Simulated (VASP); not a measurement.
Input for VASP

**KPOINTS**
```
Automatic mesh
0
Gamma
8 8 8
0 0 0
```

File POSCAR:
```
LiH
1
    0.0000000000     2.0400000000     2.0400000000
    2.0400000000     0.0000000000     2.0400000000
    2.0400000000     2.0400000000     0.0000000000
Li H
1 1
Direct
 -0.0171568627   0.0171568627   0.0416666667
  0.5000000000   0.5000000000   0.5000000000
```

**INCAR**
```
SYSTEM = LiH
PREC = Accurate
ENCUT = 520
EDIFF = 1E-6
NELM = 100
ALGO = Normal
LREAL = .FALSE.
LASPH = .TRUE.
ISMEAR = 0
SIGMA = 0.05
GGA = PE
LWAVE = .FALSE.
LCHARG = .FALSE.
ISIF = 2
IBRON = 2
NSW = 10
POTIM = 0.5
ISYM = 0
```

POTCAR, in this order: Li_sv H (PBE.64 set). Program: vasp_std.

Does this input run properly? What does VASP do?

There is a fault: IBRION is misspelt, so VASP ignores the line and takes its default. The run ends without an error. Against the sound run, the energy per atom (σ→0) rises by 0.004 eV/atom; the pressure rises by 0.24 GPa.



To mend it, set IBRION = 2, set NSW = 40, set EDIFFG = -0.01, remove IBRON, remove POTIM, remove ISYM.

The mended run (PBE GGA, plane waves, VASP's PBE PAW potentials (set 64)) converges, and its OSZICAR ends with
```
   4 F= -.61217794E+01 E0= -.61217794E+01  d E =-.795729E-02
```

The compound is LiH in the rock salt structure. The cell was not relaxed at this level, atoms are displaced from their ideal sites.
